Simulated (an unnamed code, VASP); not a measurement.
# HfS2: VASP beside the unnamed code, part 2 of 2

Aim: how closely do two programs agree when they are given the same cell, functional and k mesh? Of the first pair: The structure shown is the start of the unnamed-code relaxation below; VASP solves that cell, so the two are compared at the walk's first step.

VASP 6.6.1 and the unnamed code.

So far: The structure; the unnamed code: relaxation, PBE; VASP: single point, PBE, start cell, pair 1.

## 3. VASP: single point, PBE, start cell, pair 1 (continued)

Level of this step: PBE; plane waves and PAW (Hf_pv, S) (VASP).

Numbers of over 12 decimals in the logs are rounded to 6 here.

OUTCAR, selected parts (step 3):

```text
ion  position               nearest neighbor table
   1  0.000  0.000  0.339-   3 2.52   2 2.52   3 2.52   2 2.52   3 2.52   2 2.52
   2  0.333  0.667  0.387-   1 2.52   1 2.52   1 2.52
   3  0.667  0.333  0.291-   1 2.52   1 2.52   1 2.52

  LATTYP: Found a hexagonal cell.
 ALAT       =     3.5899990000
 C/A-ratio  =     8.2183866904

 Subroutine GETGRP returns: Found 12 space group operations
 (whereof  6 operations were pure point group operations)

The static configuration has the point symmetry C_3v.
 The point group associated with its full space group is D_3d.

 Found     12 irreducible k-points:

   k-points           NKPTS =     12   k-points in BZ     NKDIM =     12   number of bands    NBANDS=     17

   dimension x,y,z NGX =    24 NGY =   24 NGZ =  192
   dimension x,y,z NGXF=    48 NGYF=   48 NGZF=  384

   ENCUT  =  400.0 eV  29.40 Ry    5.42 a.u.   5.85  5.85 48.11*2*pi/ulx,y,z

   NELECT =      22.0000    total number of electrons

 k-points in reciprocal lattice and weights: Automatic mesh
   0.00000000  0.00000000  0.00000000       0.012
   0.11111111  0.00000000  0.00000000       0.074
   0.22222222  0.00000000  0.00000000       0.074
   0.33333333  0.00000000  0.00000000       0.074
   0.44444444  0.00000000  0.00000000       0.074
   0.11111111  0.11111111  0.00000000       0.074
   0.22222222  0.11111111  0.00000000       0.148
   0.33333333  0.11111111  0.00000000       0.148
   0.44444444  0.11111111  0.00000000       0.074
   0.22222222  0.22222222  0.00000000       0.074
   0.33333333  0.22222222  0.00000000       0.148
   0.33333333  0.33333333  0.00000000       0.025

 dipolmoment           0.000000      0.000000      0.000002 electrons x Angstroem

 average (electrostatic) potential at core
       1 -46.6771       2 -94.7677       3 -94.7677

 E-fermi :  -3.7469

 k-point     1 :       0.0000    0.0000    0.0000
  band No.  band energies     occupation
    ...
      7      -7.1251      2.00000
      8      -7.1251      2.00000
      9      -5.3325      2.00000
     10      -4.3828      2.00000
     11      -4.3828      2.00000
     12      -2.3114      0.00000
     13      -2.3114      0.00000
     14      -1.5127      0.00000
     15       1.0271      0.00000
     16       1.5181      0.00000
    ...

 k-point     2 :       0.1111    0.0000    0.0000
  band No.  band energies     occupation
    ...
      7      -7.4186      2.00000
      8      -7.0472      2.00000
      9      -5.2425      2.00000
     10      -5.0431      2.00000
     11      -4.7251      2.00000
     12      -2.3067      0.00000
     13      -1.8701      0.00000
     14      -1.2429      0.00000
     15       0.8475      0.00000
     16       1.4187      0.00000
    ...

 k-point     3 :       0.2222    0.0000    0.0000
  band No.  band energies     occupation
    ...
      7      -7.7564      2.00000
      8      -6.8903      2.00000
      9      -6.6133      2.00000
     10      -5.2258      2.00000
     11      -4.8776      2.00000
     12      -2.6224      0.00000
     13      -1.1239      0.00000
     14      -0.7291      0.00000
     15       0.6646      0.00000
     16       1.4702      0.00000
    ...

  Total        1.9534311      1.9534319      1.5198422     -0.0000003      0.0000000      0.0000000
  in kB        9.5040432      9.5040472      7.3944997     -0.0000015      0.0000000      0.0000000
  external PRESSURE =       8.8008634 kB  Pullay stress =       0.0000000 kB

  energy-cutoff  :      400.00
  volume of cell :      329.31
      direct lattice vectors                 reciprocal lattice vectors
     3.589999000  0.000000000  0.000000000     0.278551610  0.160821857  0.000000000
    -1.795000000  3.109031000  0.000000000     0.000000000  0.321643625  0.000000000
     0.000000000  0.000000000 29.504000000     0.000000000  0.000000000  0.033893709

 POSITION                                       TOTAL-FORCE (eV/Angst)
 -----------------------------------------------------------------------------------
      0.00000      0.00000     10.00000         0.000000      0.000000      0.000000
     -0.00000      2.07269     11.42600         0.000000     -0.000000      0.542035
      1.79500      1.03634      8.57400        -0.000000      0.000000     -0.542035
 -----------------------------------------------------------------------------------
    total drift:                                0.000000     -0.000000     -0.000000

  FREE ENERGIE OF THE ION-ELECTRON SYSTEM (eV)
  ---------------------------------------------------
  free  energy   TOTEN  =       -22.8829292708 eV

  energy  without entropy=      -22.8829292708  energy(sigma->0) =      -22.88292927

 vacuum level on the upper side and lower side of the slab         1.923         1.923

 total charge
# of ion       s       p       d       tot
------------------------------------------
    1        0.318   6.559   1.481   8.358
    2        1.341   2.448   0.000   3.789
    3        1.341   2.448   0.000   3.789
--------------------------------------------------
tot          3.001  11.454   1.481  15.936

[... 3 further parts left out ...]
```

The gap is read on the k-mesh alone, so it is an upper bound where the band edges lie off the mesh. Harder data sets than Hf_pv exist (the GW ones), and pressures, volumes and forces can shift noticeably with them.

## 4. Differences

Known differences besides the potentials themselves: the unnamed code cuts the interaction across the vacuum, VASP repeats the sheet with a dipole correction (LDIPOL); the data sets hold 38 valence electrons in the unnamed code (on its PAW soft_1 files) and 22 in VASP; the unnamed code takes its cutoff from its data sets, VASP runs at 400 eV. Total energies have different zeros and are not compared.

Forces (eV/Å; atoms numbered as in POSCAR):

| atom | unnamed code x, y, z | VASP x, y, z |
| --- | --- | --- |
| Hf1 | 0.000, 0.000, 0.000 | 0.000, 0.000, 0.000 |
| S2 | 0.000, 0.000, 0.607 | 0.000, 0.000, 0.542 |
| S3 | 0.000, 0.000, -0.607 | 0.000, 0.000, -0.542 |

The forces differ by 30 meV/Å r.m.s., which is 11.9 % of the r.m.s. force of 0.256 eV/Å (both taken over all components). Where the cell holds vacuum, a pressure given here is an average over it and none of the material.

## 5. Further runs

Further runs change the set-up of one program: the unnamed code's method, potentials or start, or VASP's data sets, cutoff or form of LDA. The table gives that difference for each run.

| run | r.m.s. force difference (meV/Å) |
| --- | --- |
| as above | 30 |
| VASP with the data sets Hf_sv and S and a cutoff of 520 eV | 24 |

## 6. The unnamed code: relaxation, PBE

This run makes the geometry at which the two programs are then compared.

The structure compared here is the end of the unnamed-code relaxation.

This is the run of step 2 again, met here at its other cell.

## 7. VASP: single point, PBE, relaxed cell, pair 2

The same cell, functional, mesh and smearing now go to VASP, with its own data sets.

File INCAR:

```
SYSTEM = HfS2
PREC = Accurate
ENCUT = 400
EDIFF = 1E-06
NELM = 120
ISMEAR = 0
SIGMA = 0.02
LREAL = .FALSE.
ALGO = Normal
GGA = PE
NBANDS = 17
LASPH = .TRUE.
LORBIT = 11
LWAVE = .FALSE.
LCHARG = .FALSE.
ISIF = 2
LDIPOL = .TRUE.
IDIPOL = 3
DIPOL = 0.5 0.5 0.339
LVHAR = .TRUE.
GGA_COMPAT = .FALSE.
EFERMI = MIDGAP
NELMDL = -8
KPAR = 2
```

File POSCAR:

```
HfS2
1.0
    3.6523977563      0.0000000000      0.0000000000
   -1.8261988781      3.1630692417      0.0000000000
    0.0000000000      0.0000000000     29.5040000000
Hf S
1 2
Direct
    0.0000000000      0.0000000000      0.3389370933
    0.3333333333      0.6666666667      0.3879551057
    0.6666666667      0.3333333333      0.2899190809
```

File KPOINTS:

```
Automatic mesh
0
Gamma
9 9 1
0 0 0
```

Potentials, in the order of the species: Hf_pv and S (PBE family, release 64).

Command:

```sh
$ mpirun -np 2 vasp_std
```

What it wrote:

```text
[... set-up lines as in an earlier step ...]
 entering main loop
       N       E                     dE             d eps       ncg     rms          rms(c)
DAV:   1     0.102961286564E+03    0.10296E+03   -0.83343E+03   520   0.748E+02
DAV:   2    -0.103036473961E+02   -0.11326E+03   -0.11008E+03   535   0.157E+02
DAV:   3    -0.246072500387E+02   -0.14304E+02   -0.14262E+02   581   0.560E+01
DAV:   4    -0.248215298043E+02   -0.21428E+00   -0.21382E+00   592   0.871E+00
[...]
DAV:  25    -0.229213287386E+02   -0.12857E-05   -0.20017E-08   454   0.410E-04    0.765E-04
DAV:  26    -0.229213297866E+02   -0.10480E-05   -0.12480E-08   424   0.284E-04    0.232E-04
DAV:  27    -0.229213300947E+02   -0.30811E-06   -0.29418E-09   443   0.159E-04
   1 F= -.22921330E+02 E0= -.22921330E+02  d E =0.000000E+00
```

Hardware: 2 MPI ranks of Intel Xeon Platinum 8488C (Sapphire Rapids), shared host.

From OUTCAR (step 7):

```text
  Total       -0.2748440     -0.2748440     -0.2144231     -0.0000000      0.0000000      0.0000000
  in kB       -1.2919008     -1.2919008     -1.0078933     -0.0000000      0.0000000      0.0000000
  external PRESSURE =      -1.1972317 kB  Pullay stress =       0.0000000 kB

 POSITION                                       TOTAL-FORCE (eV/Angst)
 -----------------------------------------------------------------------------------
      0.00000      0.00000     10.00000         0.000000     -0.000000     -0.000000
     -0.00000      2.10871     11.44623         0.000000      0.000000     -0.065402
      1.82620      1.05436      8.55377        -0.000000     -0.000000      0.065402
 -----------------------------------------------------------------------------------
    total drift:                                0.000000     -0.000000      0.000015

  FREE ENERGIE OF THE ION-ELECTRON SYSTEM (eV)
  ---------------------------------------------------
  free  energy   TOTEN  =       -22.9213300947 eV

  energy  without entropy=      -22.9213300947  energy(sigma->0) =      -22.92133009

[... 1 part as in an earlier step ...]

[... 2 further parts left out ...]
[key lines of the parts left out:]
E-fermi :  -3.8627
```

The run ends at a pressure of -0.12 GPa, with forces up to 0.065 eV/Å.

## 8. Differences

What differs besides the data sets and the points named for the pairs above, as far as they apply: the data sets hold 38 valence electrons in the unnamed code (on its PAW soft_1 files) and 22 in VASP. Total energies have different zeros and are not compared.

Both answers:

| quantity | unnamed code | VASP | difference |
| --- | --- | --- | --- |
| gap on the k mesh (eV) | 1.328 | 1.341 | -0.013 |

Forces (eV/Å; atoms numbered as in POSCAR):

| atom | unnamed code x, y, z | VASP x, y, z |
| --- | --- | --- |
| Hf1 | 0.000, 0.000, 0.000 | 0.000, 0.000, 0.000 |
| S2 | 0.000, 0.000, -0.001 | 0.000, 0.000, -0.065 |
| S3 | 0.000, 0.000, 0.001 | 0.000, 0.000, 0.065 |

The forces differ by 30 meV/Å r.m.s., where the r.m.s. force is 0.001 eV/Å in the unnamed code and 0.031 eV/Å in VASP: the atoms lie near their places of rest in the unnamed code, so a percentage would say little (all taken over all components). A gap on the mesh is an upper bound, since the band edges may lie between its points; neither run holds spin-orbit coupling, which can move the band edges of a compound of Hf. Where the cell holds vacuum, a pressure given here is an average over it and none of the material.

## 9. What came out

| Quantity | Value |
| --- | --- |
| r.m.s. force difference (single point, PBE, start cell, pair 1) | 12 % of the r.m.s. force |
| r.m.s. force difference (single point, PBE, relaxed cell, pair 2) | 30 meV/Å |

The r.m.s. force difference is 12 % of the r.m.s. force (single point, PBE, start cell, pair 1), beyond the 3 % picked in this series as the mark of a large difference. The data sets hold unlike numbers of valence electrons (38 in the unnamed code and 22 in VASP), so part of the differences may come from the potentials. For single point, PBE, start cell, pair 1, no further run moves any of the tabulated differences by more than a quarter of its size. What causes the difference of the single point, PBE, relaxed cell, pair 2 pair stays open here. How closely two codes agree says nothing of how well the functional describes the real material.

[Lines on the potential files, build, host, timing and source positions are cut from VASP's logs without a mark.]

[Logs are printed without paths, hosts, clocks, repeated set-up lines and the standing remarks that a program may print on its own settings, such as how far it seeks lower states.]

[Hosts, paths, dates, database ids (printed as entryN), source tags and the programs' standing remarks are cut or masked in the printed files.]

[VASP runs that did not converge can be left out without a line of their own.]
